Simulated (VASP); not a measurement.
An input for Quantum ESPRESSO's pw.x (written as the equivalent of a VASP run, and not itself run):

```
&CONTROL
  calculation = 'scf'
  pseudo_dir = './pseudo'
  outdir = './out'
  tprnfor = .true.
  tstress = .true.
/
&SYSTEM
  ibrav = 0
  nat = 2
  ntyp = 1
  ecutwfc = 80
  occupations = 'smearing'
  smearing = 'gaussian'
  degauss = 0.003675
  input_dft = 'pbe'
/
&ELECTRONS
  conv_thr = 7.3e-09
  electron_maxstep = 100
/
ATOMIC_SPECIES
  Sb 121.760 Sb.upf
CELL_PARAMETERS angstrom
     4.0212792   -2.1929255   -0.0018903
     4.0212792    2.1929255   -0.0018903
     2.8271046    0.0000000    3.6037606
ATOMIC_POSITIONS crystal
  Sb   0.2453940  0.2453940  0.2329778
  Sb   0.7670353  0.7670353  0.7670353
K_POINTS automatic
  8 8 8 0 0 0
```

Translate this input to VASP (INCAR, KPOINTS, POSCAR, choice of POTCAR).

One answer among several that fit: 
### KPOINTS
```
K-points
0
Gamma
8 8 8
0 0 0
```

### INCAR
```
EDIFF = 1E-7
ISIF = 2   ! forces and stress, cell fixed
ISMEAR = 0   ! Gaussian
LREAL = .FALSE.   ! projection in real space or not
GGA = PE   ! PBE
SIGMA = 0.05   ! width (eV)
LASPH = .TRUE.
SYSTEM = Sb
NELM = 100   ! most electronic steps
LWAVE = .FALSE.
LMAXMIX = 4   ! l cut-off of mixed one-centre charges
ENCUT = 480
ALGO = Normal   ! blocked Davidson
LCHARG = .FALSE.
PREC = Accurate
```

File POSCAR:
```
Sb
1
    4.0212792362    -2.1929255073    -0.0018902797
    4.0212792362     2.1929255073    -0.0018902797
    2.8271045941     0.0000000000     3.6037605953
Sb
2
Direct
  0.2453940027   0.2453940027   0.2329777709
  0.7670352681   0.7670352681   0.7670352681
```

POTCAR, in this order: Sb (PBE.64 set). Program: vasp_std.

What does not carry over: the potentials are each code's own (VASP's PAW set, PseudoDojo norm-conserving files in pw.x), so ENCUT and ecutwfc are chosen apart and not converted; conv_thr bounds pw.x's estimated SCF error, while EDIFF bounds the energy change between steps.

The compound is Sb in the a7 structure. This cell was strained or had an atom moved on purpose.
